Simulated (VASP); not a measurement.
These are HSE06 screened hybrid, VASP's PBE PAW potentials (set 64) (plane waves; VASP 6.6.1) values and carry that method's errors.

VASP input:

POSCAR:
```
GeSi62
1
   10.9370747000     0.0000000000     0.0000000000
    0.0000000000    10.9370747000     0.0000000000
    0.0000000000     0.0000000000    10.9370747000
Si Ge
62 1
Direct
  0.4991833689   0.0005174968   0.0005820626
  0.6253677725   0.1269278490   0.1268970149
  0.7495660266   0.2505808733   0.0003446087
  0.8733653579   0.3750730321   0.1266381689
  0.7495776698   0.0002892440   0.2504767286
  0.8732251111   0.1268546122   0.3748956836
  0.9998649528   0.9996310963   0.9999873460
  0.1246817913   0.1255053612   0.1254043761
  0.2502713392   0.2498174838   0.0004067259
  0.3760493573   0.3760641613   0.1270014190
  0.5000083556   0.4999071614   0.0002702525
  0.6242005827   0.6244959229   0.1262851820
  0.7500199644   0.7497745524   0.0001572211
  0.8744178420   0.8749840646   0.1254791084
  0.2502889544   0.0004612476   0.2496834911
  0.3759403128   0.1266348336   0.3762388699
  0.5000564876   0.2509362442   0.2514281582
  0.7485739904   0.4999190052   0.2507103817
  0.8733304124   0.6240433095   0.3755834501
  0.4998367082   0.9998033846   0.5002010003
  0.6239528312   0.1263659273   0.6243185896
  0.7479747960   0.2508895442   0.4995337120
  0.8728930648   0.3756245079   0.6238081243
  0.7502244033   0.0003395071   0.7496354957
  0.8745590020   0.1254050162   0.8752048571
  0.9994064350   0.5005168526   0.0003424988
  0.1244543971   0.6251628800   0.1251504842
  0.2499949436   0.7498759364   0.9998454009
  0.3749381463   0.8752666901   0.1252469856
  0.9995614472   0.2505685315   0.2504686229
  0.1249272569   0.3751000731   0.3751350504
  0.2494742344   0.5005084976   0.2501622167
  0.3761495412   0.6239312046   0.3730607197
  0.4996179486   0.7503414945   0.2501673074
  0.6248529317   0.8750201271   0.3751638991
  0.9993031936   0.0003465913   0.5004609023
  0.1242605145   0.1252202369   0.6250942899
  0.2493574239   0.2500691880   0.5005703667
  0.3760957665   0.3729997493   0.6239256041
  0.6267312972   0.6239218380   0.6238691278
  0.7498047332   0.7501830082   0.5003069624
  0.8747618261   0.8752022875   0.6250016293
  0.2498189436   0.9999718005   0.7499804870
  0.3749478927   0.1252553275   0.8753961766
  0.4995696065   0.2501094219   0.7504223529
  0.6248496900   0.3751508150   0.8750137446
  0.7497856148   0.5003511835   0.7502108108
  0.8747975348   0.6250657165   0.8752184255
  0.9995624438   0.7498103844   0.2499054866
  0.1253153035   0.8750327275   0.3757949376
  0.9994415521   0.4997348890   0.4997568358
  0.1251029860   0.6247494463   0.6247610949
  0.2510487864   0.7487153986   0.4999589694
  0.3748855830   0.8744954680   0.6251140377
  0.9993960581   0.2499053097   0.7497493803
  0.1252272051   0.3760352766   0.8748316755
  0.2511165846   0.4999303484   0.7486839568
  0.3751045095   0.6248075266   0.8747002990
  0.4999393824   0.7488336223   0.7489980489
  0.6244489828   0.8752053197   0.8748822362
  0.0000279829   0.7498957000   0.7498871741
  0.1250462172   0.8748985683   0.8749691478
  0.5139926486   0.4853651241   0.4854986254
```

**INCAR**
```
SYSTEM=GeSi62
AEXX=0.25
ISPIN=2   ! spin-polarised
LCHARG=F
ALGO=Normal
LWAVE=F
LMAXMIX=4
MAGMOM=63*0.0317
ISYM=0
SIGMA=0.05   ! width (eV)
LHFCALC=T
PREC=Normal
GGA=PE   ! PBE
EDIFF=1E-5   ! SCF stop (eV)
NELM=50   ! most electronic steps
HFSCREEN=0.2   ! 1/Angstrom
NUPDOWN=2
LORBIT=10
ENCUT=400   ! plane-wave cut-off (eV)
ISIF=0
PRECFOCK=Fast
ISMEAR=0
LREAL=Auto   ! projection in real space or not
NELMIN=4
LASPH=T
```

File KPOINTS:
```
Automatic mesh
0
Gamma
1 1 1
0 0 0
```

POTCAR, in this order: Si Ge (PBE.64 set). Program: vasp_gam. Read from the step before: WAVECAR.

The supercell is sampled at Γ alone, which is coarse: total energies, pressure and levels can be off, energies of defects by several tenths of an eV.

The cell moment is held at 2 μB (NUPDOWN), a triplet that need not be the defect's ground state.

Task: Estimate the energy per atom (σ→0), largest force.

Result: 
```
Item                            Result
---------------------  ---------------
energy per atom (σ→0)   -6.131 eV/atom
largest force          0.00979 Ha/bohr
```

File OSZICAR:
```
...
DAV:   8    -0.386244312247E+03   -0.62508E-03   -0.24463E-03   728   0.526E-02    0.464E-01
DAV:   9    -0.386244631997E+03   -0.31975E-03   -0.11564E-03   720   0.367E-02    0.267E-01
DAV:  10    -0.386244789842E+03   -0.15785E-03   -0.52009E-04   704   0.245E-02    0.154E-01
DAV:  11    -0.386244863461E+03   -0.73619E-04   -0.22829E-04   696   0.161E-02    0.899E-02
DAV:  12    -0.386244897267E+03   -0.33806E-04   -0.98772E-05   616   0.109E-02    0.529E-02
DAV:  13    -0.386244912772E+03   -0.15504E-04   -0.42568E-05   520   0.753E-03    0.312E-02
DAV:  14    -0.386244919979E+03   -0.72076E-05   -0.18910E-05   424   0.534E-03
   1 F= -.38624492E+03 E0= -.38624492E+03  d E =-.160610E-11  mag=     2.0000
```

The cell is a supercell with a defect, built from Si (diamond): Ge_Si-vac_Si. The cell's shape comes from a PBE relaxation.
